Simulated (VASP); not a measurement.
# ThB6 (P1) in VASP: single point with PBE

Aim: the single point of ThB6 with PBE.

All numbers are computed with VASP 6.6.1; they aren't measurements. Logs are shortened: lines on timing, memory, paths and dates and some standing lists are left out, and cuts for length are marked.

## 1. The structure

The typed cell holds 7 atoms: a = 4.035 Å, b = 4.035 Å, c = 4.024 Å, α = 89.58°, β = 89.96°, γ = 90.54°.

The cell was built by a generator and needn't be a form met in nature.

## 2. Single point, PBE

Input file INCAR:

```
SYSTEM = ThB6
PREC = Accurate ; ENCUT = 520
EDIFF = 1E-6 ; ISMEAR = -1
SIGMA = 0.1 ; LREAL = .FALSE.
LASPH = .TRUE. ; NELM = 100
ALGO = Normal ; ISIF = 2
LWAVE = .FALSE. ; LCHARG = .FALSE.
GGA = PE ; NBANDS = 24
```

Input file KPOINTS:

```
Automatic mesh
0
Gamma
  5 5 5
  0.5 0.5 0.5
```

Input file POSCAR:

```
ThB6
1.0
    4.0347026000     -0.0191118300      0.0015232300
   -0.0191118300      4.0351006600      0.0146141600
    0.0015232300      0.0146141600      4.0235719500
B Th
6 1
Direct
    0.2201060000      0.4988240000      0.4734520000
    0.4875600000      0.2187280000      0.4616800000
    0.8049170000      0.4896600000      0.4677990000
    0.4885790000      0.8499880000      0.5247030000
    0.5033490000      0.5207220000      0.2005110000
    0.5194810000      0.5165930000      0.8294720000
    0.0201330000      0.0025140000      0.0020620000
```

Potentials or basis: VASP PAW PBE potentials, release 64 (B, Th).

Started as:

```bash
cat potpaw_PBE.64/B/POTCAR potpaw_PBE.64/Th/POTCAR > POTCAR
mpirun -np 1 vasp_std > vasp.out
```

OUTCAR:

```text
SYSTEM = ThB6
   PREC = Accurate
   ENCUT = 520
   EDIFF = 1E-6
   ISMEAR = -1
   LREAL = .FALSE.
   LASPH = .TRUE.
   NELM = 100
   ISIF = 2
   GGA = PE

 ion  position               nearest neighbor table
   1  0.220  0.499  0.473-   2 1.57   5 1.59   3 1.68   4 1.79   6 1.88   7 2.88   7 2.89
   2  0.488  0.219  0.462-   4 1.51   1 1.57   5 1.60   3 1.68   6 1.92   7 2.78   7 2.98
   3  0.805  0.490  0.468-   5 1.63   1 1.68   2 1.68   6 1.86   4 1.96   7 2.87   7 2.91
   4  0.489  0.850  0.525-   2 1.51   1 1.79   6 1.82   5 1.87   3 1.96   7 2.77   7 2.90   7 2.94

   5  0.503  0.521  0.201-   6 1.49   1 1.59   2 1.60   3 1.63   4 1.87   7 2.88   7 2.94   7 2.96

   6  0.519  0.517  0.829-   5 1.49   4 1.82   3 1.86   1 1.88   2 1.92   7 2.89   7 2.91   7 2.96
                             7 2.99
   7  0.020  0.003  0.002-   4 2.77   2 2.78   3 2.87   5 2.88   1 2.88   6 2.89   1 2.89   4 2.90
                             3 2.91   6 2.91   5 2.94   4 2.94   6 2.96   5 2.96   2 2.98   6 2.99

  LATTYP: Found a triclinic cell.
 ALAT       =     4.0351723844
 B/A-ratio  =     1.4070570762
 C/A-ratio  =     2.9999650821
 COS(alpha) =     0.0002958834
 COS(beta)  =     0.6683383222
 COS(gamma) =     0.7055640405

  Lattice vectors:

 A1 = (   0.0191118300,  -4.0351006600,  -0.0146141600)
 A2 = (   0.0206350600,  -4.0204865000,   4.0089577900)
 A3 = (  -3.9995254000,  -8.0803178100,  -8.0778954500)

Analysis of symmetry for initial positions (statically):
=====================================================================
 Subroutine PRICEL returns:
 Original cell was already a primitive cell.

 Routine SETGRP: Setting up the symmetry group for a
 triclinic supercell.

 Subroutine GETGRP returns: Found  1 space group operations
 (whereof  1 operations were pure point group operations)
 out of a pool of  2 trial point group operations.

The static configuration has the point symmetry C_1 .

Analysis of symmetry for dynamics (positions and initial velocities):
=====================================================================
 Subroutine PRICEL returns:
 Original cell was already a primitive cell.

 Routine SETGRP: Setting up the symmetry group for a
 triclinic supercell.

 Subroutine GETGRP returns: Found  1 space group operations
 (whereof  1 operations were pure point group operations)
 out of a pool of  2 trial point group operations.

The dynamic configuration has the point symmetry C_1 .

 Subroutine INISYM returns: Found  1 space group operations
 (whereof  1 operations are pure point group operations),
 and found     1 'primitive' translations

----------------------------------------------------------------------------------------

                                     Primitive cell

  volume of cell :      65.5031

  direct lattice vectors                    reciprocal lattice vectors
     4.034702600 -0.019111830  0.001523230     0.247855342  0.001174296 -0.000098097
    -0.019111830  4.035100660  0.014614160     0.001174296  0.247834116 -0.000900612
     0.001523230  0.014614160  4.023571950    -0.000098097 -0.000900612  0.248538692

  length of vectors
     4.034748152  4.035172384  4.023598779     0.247858143  0.247838534  0.248540343

  position of ions in fractional coordinates (direct lattice)
     0.220106000  0.498824000  0.473452000
     0.487560000  0.218728000  0.461680000
     0.804917000  0.489660000  0.467799000
     0.488579000  0.849988000  0.524703000
     0.503349000  0.520722000  0.200511000
     0.519481000  0.516593000  0.829472000
     0.020133000  0.002514000  0.002062000

  ion indices of the primitive-cell ions
   primitive index   ion index
                 1           1
                 2           2
                 3           3
                 4           4
                 5           5
                 6           6
                 7           7

----------------------------------------------------------------------------------------

 KPOINTS: Automatic mesh

Automatic generation of k-mesh.
 Grid dimensions read from file:
 generate k-points for:    5    5    5

 Generating k-lattice:

  Cartesian coordinates                     Fractional coordinates (reciprocal lattice)
     0.049571068  0.000234859 -0.000019619     0.200000000  0.000000000  0.000000000
     0.000234859  0.049566823 -0.000180122     0.000000000  0.200000000  0.000000000
    -0.000019619 -0.000180122  0.049707738     0.000000000  0.000000000  0.200000000

  Length of vectors
     0.049571629  0.049567707  0.049708069

  Shift w.r.t. Gamma in fractional coordinates (k-lattice)
     0.500000000  0.500000000  0.500000000

 Subroutine IBZKPT returns following result:
 ===========================================

 Found     63 irreducible k-points:

 Following reciprocal coordinates:
            Coordinates               Weight
  0.100000  0.100000  0.100000      2.000000
  0.300000  0.100000  0.100000      2.000000
  0.500000  0.100000  0.100000      2.000000
 -0.300000  0.100000  0.100000      2.000000
 -0.100000  0.100000  0.100000      2.000000
  0.100000  0.300000  0.100000      2.000000
[... 16 lines left out ...]
  0.500000 -0.100000  0.100000      2.000000
 -0.300000 -0.100000  0.100000      2.000000
 [... further k-points ...]
   k-points           NKPTS =     63   k-points in BZ     NKDIM =     63   number of bands    NBANDS=     24
   number of dos      NEDOS =    301   number of ions     NIONS =      7
   total plane-waves  NPLWV =  27000
   dimension x,y,z NGX =    30 NGY =   30 NGZ =   30
   dimension x,y,z NGXF=    60 NGYF=   60 NGZF=   60
   ions per type =               6   1
   NGX,Y,Z   is equivalent  to a cutoff of  12.36, 12.36, 12.40 a.u.
   NGXF,Y,Z  is equivalent  to a cutoff of  24.72, 24.72, 24.79 a.u.
 SYSTEM =  ThB6
   PREC   = accura    normal or accurate (medium, high low for compatibility)
   ISTART =      0    job   : 0-new  1-cont  2-samecut
   ICHARG =      2    charge: 1-file 2-atom 10-const
   ISPIN  =      1    spin polarized calculation?
   LNONCOLLINEAR =      F non collinear calculations
   LSORBIT =      F    spin-orbit coupling
   LASPH  =      T    aspherical Exc in radial PAW
   ENCUT  =  520.0 eV  38.22 Ry    6.18 a.u.   7.50  7.50  7.48*2*pi/ulx,y,z
   NELM   =    100;   NELMIN=  2; NELMDL= -5     # of ELM steps
   EDIFF  = 0.1E-05   stopping-criterion for ELM
   LREAL  =      F    real-space projection
   EDIFFG = 0.1E-04   stopping-criterion for IOM
   NSW    =      0    number of steps for IOM
   IBRION =     -1    ionic relax: 0-MD 1-quasi-New 2-CG
   NFREE  =      0    steps in history (QN), initial steepest desc. (CG)
   ISIF   =      2    stress and relaxation
   ISYM   =      2    0-nonsym 1-usesym 2-fastsym
   POTIM  = 0.5000    time-step for ionic-motion
   TEBEG  =    0.0;   TEEND  =   0.0 temperature during run
   PSTRESS=    0.0 pullay stress
   NELECT =      30.0000    total number of electrons
   NUPDOWN=      -1.0000    fix difference up-down
   EMIN   =  10.00;   EMAX   =-10.00  energy-range for DOS
   EFERMI =   0.00;   METHOD = LEGACY
   ISMEAR =    -1;   SIGMA  =   0.10  broadening in eV -4-tet -1-fermi 0-gaus
   EFERMI_NEDOS =   21; number of points for ismear=-14 and -15
   IALGO  =     38    algorithm
   IMIX   =      4    mixing-type and parameters
     AMIX     =   0.40;   BMIX     =  1.00
     AMIX_MAG =   1.60;   BMIX_MAG =  1.00
  volume/ion in A,a.u.               =       9.36        63.15
  Fermi-wavevector in a.u.,A,eV,Ry     =   1.261909  2.384661 21.666095  1.592413
  Thomas-Fermi vector in A             =   2.395344
   LORBIT       =      0    0 simple, 1 ext, 2 COOP (PROOUT), +10 PAW based schemes
   GGA     = PE    functional components
   LHFCALC =     F    Hartree Fock is set to
   AEXX    =    0.0000 exact exchange contribution
   IVDW    =     0    specifies the selected vdW correction
   LEPSILON=     F    determine dielectric tensor
   LRPA    =     F    only Hartree local field effects (RPA)
 non-spin polarized calculation
  energy-cutoff  :      520.00
  volume of cell :       65.50
 maximum number of plane-waves:      1789
   NGX = 15   NGY = 15   NGZ = 15

 number of electron      30.0000001 magnetization

 Free energy of the ion-electron system (eV)
  ---------------------------------------------------
  ext. energy  EPLUGINS =         0.00000000
  ---------------------------------------------------
  free energy    TOTEN  =       -49.43103700 eV

  energy without entropy =      -49.40525415  energy(sigma->0) =      -49.41814557

 E-fermi :   8.9584     XC(G=0): -11.9946

 val. band max:        8.8153685719   @ k =  -0.1000   0.1000   0.1000
 cond. band min:       9.0067881236   @ k =  -0.1000  -0.1000   0.1000
 fundamental gap:      0.1914195516
 Fermi energy:         8.9583738347

 k-point     1 :       0.1000    0.1000    0.1000
  band No.  band energies     occupation
      1     -30.8568      2.00000
      2      -9.1869      2.00000
      3      -8.9864      2.00000
      4      -8.9329      2.00000
      5      -6.8594      2.00000
      6      -0.8121      2.00000
[... 16 lines left out ...]
     23      11.7146      0.00000
     24      12.2321      0.00000

 k-point     2 :       0.3000    0.1000    0.1000
  band No.  band energies     occupation
      1     -30.8453      2.00000
      2      -9.6767      2.00000
      3      -8.9631      2.00000
      4      -8.8602      2.00000
      5      -6.3435      2.00000
      6      -1.5855      2.00000
[... 16 lines left out ...]
     23      11.9009      0.00000
     24      11.9713      0.00000

 k-point     3 :       0.5000    0.1000    0.1000
  band No.  band energies     occupation
      1     -30.8382      2.00000
      2      -9.9458      2.00000
      3      -8.8989      2.00000
      4      -8.8130      2.00000
      5      -6.0864      2.00000
      6      -2.1151      2.00000
[... 16 lines left out ...]
     23      11.9879      0.00000
     24      12.2385      0.00000

 k-point     4 :      -0.3000    0.1000    0.1000
  band No.  band energies     occupation
      1     -30.8453      2.00000
      2      -9.6693      2.00000
      3      -8.9643      2.00000
      4      -8.8588      2.00000
      5      -6.3627      2.00000
      6      -1.5710      2.00000
[... 16 lines left out ...]
     23      11.8814      0.00000
     24      11.9818      0.00000

 k-point     5 :      -0.1000    0.1000    0.1000
  band No.  band energies     occupation
      1     -30.8568      2.00000
      2      -9.1704      2.00000
      3      -8.9991      2.00000
      4      -8.9308      2.00000
      5      -6.8711      2.00000
      6      -0.8059      2.00000
[... 16 lines left out ...]
     23      11.7195      0.00000
     24      12.2081      0.00000

 k-point     6 :       0.1000    0.3000    0.1000
  band No.  band energies     occupation
      1     -30.8455      2.00000
      2      -9.6384      2.00000
      3      -8.9614      2.00000
      4      -8.8899      2.00000
      5      -6.3376      2.00000
      6      -1.9449      2.00000
[... 16 lines left out ...]
     23      11.9219      0.00000
     24      11.9791      0.00000
[... 379 lines left out ...]
 k-point    21 :       0.1000   -0.1000    0.1000
  band No.  band energies     occupation
      1     -30.8568      2.00000
      2      -9.1459      2.00000
      3      -9.0044      2.00000
      4      -8.9520      2.00000
      5      -6.8767      2.00000
      6      -0.6173      2.00000
[... 16 lines left out ...]
     23      11.7414      0.00000
     24      12.4023      0.00000

 k-point    22 :       0.3000   -0.1000    0.1000
  band No.  band energies     occupation
      1     -30.8453      2.00000
      2      -9.6717      2.00000
      3      -8.9347      2.00000
      4      -8.8884      2.00000
      5      -6.3562      2.00000
      6      -1.5557      2.00000
[... 16 lines left out ...]
     23      11.8783      0.00000
     24      11.9859      0.00000

 k-point    23 :       0.5000   -0.1000    0.1000
  band No.  band energies     occupation
      1     -30.8382      2.00000
      2      -9.9469      2.00000
      3      -8.8771      2.00000
      4      -8.8365      2.00000
      5      -6.0741      2.00000
      6      -2.1162      2.00000
[... 16 lines left out ...]
     23      11.9721      0.00000
     24      12.1072      0.00000

 k-point    24 :      -0.3000   -0.1000    0.1000
  band No.  band energies     occupation
      1     -30.8453      2.00000
      2      -9.6743      2.00000
      3      -8.9354      2.00000
      4      -8.8926      2.00000
      5      -6.3461      2.00000
      6      -1.5428      2.00000
[... 16 lines left out ...]
     23      11.8754      0.00000
     24      12.0177      0.00000

 [... further k-points ...]

------------------------ aborting loop because EDIFF is reached ----------------------------------------

  FORCE on cell =-STRESS in cart. coord.  units (eV):
  Direction    XX          YY          ZZ          XY          YZ          ZX
  --------------------------------------------------------------------------------------
  -------------------------------------------------------------------------------------
  Total        6.7567025      7.4415727      8.2846122     -0.3970940     -3.3473636     -0.8952545
  in kB      165.2658927    182.0175075    202.6378726     -9.7127397    -81.8750029    -21.8975205
  external PRESSURE =     183.3070909 kB  Pullay stress =       0.0000000 kB

 VOLUME and BASIS-vectors are now :
 -----------------------------------------------------------------------------
  energy-cutoff  :      520.00
  volume of cell :       65.50
      direct lattice vectors                 reciprocal lattice vectors
     4.034702600 -0.019111830  0.001523230     0.247855342  0.001174296 -0.000098097
    -0.019111830  4.035100660  0.014614160     0.001174296  0.247834116 -0.000900612
     0.001523230  0.014614160  4.023571950    -0.000098097 -0.000900612  0.248538692

 POSITION                                       TOTAL-FORCE (eV/Angst)
 -----------------------------------------------------------------------------------
      0.87925      2.01552      1.91259        -4.262591      2.147375      2.355317
      1.96368      0.88002      1.86154         1.675622     -0.423903      2.127446
      3.23895      1.96728      1.89060         1.924345      1.525982      2.276153
      1.95583      3.42812      2.12435         0.816400     -5.018552     -0.468525
      2.02122      2.09448      0.81515         0.709852      1.125042     -0.175730
      2.08734      2.08670      3.34578        -0.187767      0.509139     -5.674995
      0.08119      0.00979      0.00836        -0.675861      0.134918     -0.439667
 -----------------------------------------------------------------------------------
    total drift:                                0.000078     -0.000055      0.000112

  FREE ENERGIE OF THE ION-ELECTRON SYSTEM (eV)
  ---------------------------------------------------
  free  energy   TOTEN  =       -49.4310369960 eV

  energy  without entropy=      -49.4052541525  energy(sigma->0) =      -49.41814557
```

Run time: 1.7 min. Hardware: 1 thread of Intel Xeon Platinum 8375C at 2.90GHz (Ice Lake), shared host; peak memory 0.24 GiB.

What came out:

```yaml
Free_energy: -49.4310 eV
Pressure: 18.3 GPa
Largest_force: 5.701 eV/Å
Band_gap_on_the_k_mesh: none (metal or under the smearing width)
```

Forces on the atoms (eV/Å):
```
B   -4.263  2.147  2.355
B    1.676 -0.424  2.127
B    1.924  1.526  2.276
B    0.816 -5.019 -0.469
B    0.710  1.125 -0.176
B   -0.188  0.509 -5.675
Th  -0.676  0.135 -0.440
```

Caveat: so large a pressure means that the cell lies far from this level's equilibrium, or that cutoff or potentials fall short; spin-orbit coupling is left out, which moves the levels of the heavy elements; forces of over 1 eV/Å show positions far from the minimum, so gaps and moduli don't describe the material at rest.
